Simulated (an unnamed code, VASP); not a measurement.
Two plane-wave programs on ScF5

Contents of INCAR:

```
ALGO = Normal
EDIFF = 1E-6
ENCUT = 520
GGA = PE
ISIF = 2
ISMEAR = 0
ISPIN = 2
LASPH = T
LCHARG = F
LMAXMIX = 4
LORBIT = 11
LREAL = F
LWAVE = F
MAGMOM = 0 1 1 1 1 1
NBANDS = 36
NELM = 150
PREC = Accurate
SIGMA = 0.1
```

The input KPOINTS:

```
k-points
0
Gamma
  4 4 4
```

File POSCAR:

```
ScF5
1.0
    0.0000000000      3.3807891200      3.3807891200
    3.3807891200      0.0000000000      3.3807891200
    3.3807891200      3.3807891200      0.0000000000
Sc F
1 5
Direct
    0.2500000000      0.2500000000      0.2500000000
    0.7500000000      0.7500000000      0.7500000000
    0.9475932500      0.9475932500      0.9475932500
    0.9475932500      0.9475932500      0.1572202500
    0.9475932500      0.1572202500      0.9475932500
    0.1572202500      0.9475932500      0.9475932500
```

Input for the unnamed code:

```yaml
crystal:
  lattice:
    - [0.0, 3.38078912, 3.38078912]
    - [3.38078912, 0.0, 3.38078912]
    - [3.38078912, 3.38078912, 0.0]
  atoms:
    - { symbol: Sc, position: [0.25, 0.25, 0.25] }
    - { symbol: F, position: [0.75, 0.75, 0.75], spin: 1.0 }
    - { symbol: F, position: [0.94759325, 0.94759325, 0.94759325], spin: 1.0 }
    - { symbol: F, position: [0.94759325, 0.94759325, 0.15722025], spin: 1.0 }
    - { symbol: F, position: [0.94759325, 0.15722025, 0.94759325], spin: 1.0 }
    - { symbol: F, position: [0.15722025, 0.94759325, 0.94759325], spin: 1.0 }
basis:
  ecutwfc: 420
kpoints:
  mp_grid: { grid: [4, 4, 4] }
hamiltonian:
  xc: pbe
scf:
  occupations: { method: gaussian, width: 0.1 }
  lower_state_search: "off"
output:
  forces: true
  stress: true
  eigenvalues: true
  populations: true
magnetization:
  spin_polarized: true
```

Alike in both runs: task single point; functional PBE; k mesh 4 × 4 × 4; occupations gaussian, width 0.1 eV; collinear spin.

```csv
,VASP,unnamed code
version,VASP 6.6.1,unnamed code
potentials or method,"VASP PAW PBE potentials, release 64 (Sc_sv, F)","scalar-relativistic, plane waves, PAW"
plane-wave cutoff (eV),520,420
valence electrons in the cell,46,46
```

```csv
,VASP,unnamed code,unnamed code less VASP
gap on the k mesh at the Fermi level (eV),none,none,-
rms of the force components (eV/Å),112.820,92.317,-20.5033
net moment per atom (μB),0.33,0.33,0.000
size of the moment on the site where the two differ most (μB),0.82,0.73,-0.093
```

Site moments also hang on the region over which each program counts them. Atom by atom the forces differ by 20.503 eV/Å (rms over components). A gap of «none» marks a metal or a gap that the smearing closes.

Caveats: the k mesh is coarse (spacing up to 0.40 Å⁻¹), so the values aren't converged; the standard files for N, O and F lose accuracy on very short bonds; forces of over 1 eV/Å show positions far from the minimum, so gaps and moduli don't describe the material at rest.

Cost of the runs:

|  | unnamed code | VASP |
| --- | --- | --- |
| wall time | 8.7 s | not given |
| run on | 1 thread | 1 core |
| processor | Intel Xeon at 2.7 GHz | Intel Xeon 6975P-C (Granite Rapids) |
| launch command | `dft run input.yaml --threads 1 --pin off --max-ram 2560MiB --backend cpu --events-out ev --progress --plain --runs-dir out` | `mpirun -np 1 vasp_std > vasp.out` |

Each time is that of a single run on a shared host, so it is rough. A run may also have computed things that aren't shown. The unnamed code was a development build.
